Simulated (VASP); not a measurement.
Input:

```
MgSe
1.0
    0.00000     2.72382     2.72382
    2.72382     0.00000     2.72382
    2.72382     2.72382     0.00000
Mg Se
1 1
Direct
  0.00000   0.00000   0.00000
  0.50000   0.50000   0.50000
```

Level of theory: PBEsol GGA, VASP's PBE PAW potentials (set 64) (plane waves; VASP). Settings: 480 eV cut-off, 8×8×8 Γ-centred mesh, Gaussian smearing of 0.050 eV, potentials Mg Se.

Each row applies one change to this cell, which was relaxed at other settings and keeps the small stress of the first row; at a fixed cut-off the stress holds a Pulay part, so it need not integrate to ΔE exactly. Stress is in GPa, positive when the cell is compressed; gaps are those on the k-mesh, and 0.00 means metallic.

| change | ΔE (meV/atom) | σxx | σyy | σzz | largest shear component, with its sign (GPa) | largest force (eV/Å) | gap (eV) |
|---|---|---|---|---|---|---|---|
| none | 0.0 | 0.02 | 0.02 | 0.02 | 0.00 | 0.000 | 1.76 |
| biaxial strain of -1.5 % in the xz plane | 5.0 | 2.70 | 1.08 | 2.70 | 0.00 | 0.000 | 1.74 |
| uniaxial strain of -0.5 % along z | 0.2 | 0.19 | 0.19 | 0.68 | 0.00 | 0.000 | 1.75 |
| shear strain γ_xz = -0.5 % | 0.1 | 0.02 | 0.02 | 0.02 | 0.22 | 0.000 | 1.74 |
| isotropic strain of +1.5 % | 7.8 | -2.65 | -2.65 | -2.65 | 0.00 | 0.000 | 1.69 |
| biaxial strain of +1.5 % in the xz plane | 4.2 | -2.19 | -0.98 | -2.19 | 0.00 | 0.000 | 1.65 |
| biaxial strain of -4.0 % in the xy plane | 38.3 | 8.45 | 8.45 | 2.98 | 0.00 | 0.000 | 1.71 |
| shear strain γ_xy = -1.0 % | 0.3 | 0.02 | 0.02 | 0.01 | 0.43 | 0.000 | 1.71 |

Failed runs are left out, and for metals the shear rows, which the mesh's noise covers.

The compound is MgSe in the rock salt structure.
